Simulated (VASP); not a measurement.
Calculation: PBE GGA with D3 dispersion (Becke-Johnson damping), VASP's PBE PAW potentials (set 64) (plane waves; VASP 6.6.1).

A VASP calculation is set up with these files.

**KPOINTS**
```
Regular mesh
0
G
11 11 11
```

POSCAR:
```
HgS
1
    0.0000000000     3.0209128764     3.0209128764
    3.0209128764     0.0000000000     3.0209128764
    3.0209128764     3.0209128764     0.0000000000
Hg S
1 1
Direct
  0.0000000000   0.0000000000   0.0000000000
  0.2500000000   0.2500000000   0.2500000000
```

**INCAR**
```
# general
SYSTEM  = HgS
PREC    = Accurate
ENCUT   = 520   # plane-wave cut-off (eV)
LREAL   = .FALSE.   # projection in real space or not
LASPH   = .TRUE.   # aspherical one-centre terms

# electronic loop
EDIFF   = 1E-7   # SCF stop (eV)
NELM    = 100   # most electronic steps
ALGO    = Normal   # blocked Davidson
LMAXMIX = 6   # l cut-off of mixed one-centre charges

# smearing
ISMEAR  = 1   # Methfessel-Paxton
SIGMA   = 0.1   # width (eV)

# functional
GGA     = PE   # PBE
IVDW    = 12   # D3, Becke-Johnson

# ions
ISIF    = 2   # forces and stress, cell fixed

# output
LWAVE   = .FALSE.
LCHARG  = .FALSE.
```

POTCAR, in this order: Hg S (PBE.64 set). Program: vasp_std.

What VASP printed:

OSZICAR:
```
       N       E                     dE             d eps       ncg     rms          rms(c)
DAV:   1     0.115091616208E+03    0.11509E+03   -0.86929E+03  1472   0.123E+03
DAV:   2     0.353443240447E+00   -0.11474E+03   -0.10864E+03  1666   0.285E+02
DAV:   3    -0.495783398032E+01   -0.53113E+01   -0.52610E+01  1746   0.623E+01
DAV:   4    -0.500206025132E+01   -0.44226E-01   -0.44213E-01  1626   0.591E+00
DAV:   5    -0.500270666233E+01   -0.64641E-03   -0.64640E-03  1751   0.718E-01    0.880E+00
DAV:   6    -0.455891878399E+01    0.44379E+00   -0.95104E-01  2159   0.149E+01    0.689E+00
DAV:   7    -0.455462378172E+01    0.42950E-02   -0.16727E-01  1476   0.336E+00    0.338E+00
DAV:   8    -0.455284217716E+01    0.17816E-02   -0.17845E-02  1626   0.194E+00    0.258E-01
DAV:   9    -0.455244150990E+01    0.40067E-03   -0.28727E-03  1689   0.876E-01    0.804E-02
DAV:  10    -0.455248945279E+01   -0.47943E-04   -0.27261E-04  1546   0.191E-01    0.745E-02
DAV:  11    -0.455249573614E+01   -0.62834E-05   -0.19457E-05  1711   0.364E-02    0.741E-02
DAV:  12    -0.455250618353E+01   -0.10447E-04   -0.10796E-05  1521   0.250E-02    0.307E-02
DAV:  13    -0.455251756533E+01   -0.11382E-04   -0.12911E-05  1481   0.300E-02    0.225E-02
DAV:  14    -0.455251739472E+01    0.17061E-06   -0.24767E-07  1722   0.545E-03    0.157E-02
DAV:  15    -0.455251679137E+01    0.60335E-06   -0.11202E-06  1506   0.699E-03    0.380E-03
DAV:  16    -0.455251679589E+01   -0.45204E-08   -0.56056E-08   863   0.229E-03
   1 F= -.51282582E+01 E0= -.51283044E+01  d E =0.138677E-03
```

**OUTCAR**
```
------------------------ aborting loop because EDIFF is reached ----------------------------------------
 Edisp (eV)   -0.57574
  FORCE on cell =-STRESS in cart. coord.  units (eV):
  Direction    XX          YY          ZZ          XY          YZ          ZX
  --------------------------------------------------------------------------------------
  Total      -0.99291    -0.99291    -0.99291     0.00000    -0.00000    -0.00000
  in kB     -28.85214   -28.85214   -28.85214     0.00000    -0.00000    -0.00000
  external pressure =      -28.85 kB  Pullay stress =        0.00 kB
  volume of cell :       55.14
      direct lattice vectors                 reciprocal lattice vectors
     0.000000000  3.020912876  3.020912876    -0.165512883  0.165512883  0.165512883
     3.020912876  0.000000000  3.020912876     0.165512883 -0.165512883  0.165512883
     3.020912876  3.020912876  0.000000000     0.165512883  0.165512883 -0.165512883
  FREE ENERGIE OF THE ION-ELECTRON SYSTEM (eV)
  ---------------------------------------------------
  free  energy   TOTEN  =        -5.1282581712 eV

  energy  without entropy=       -5.1283968483  energy(sigma->0) =       -5.12830440
```
(Selected blocks of OUTCAR.)

The compound is HgS in the zinc blende structure, metacinnabar; cinnabar is the stable form. This cell is one point of a volume scan, at 1.06 of the reference volume.
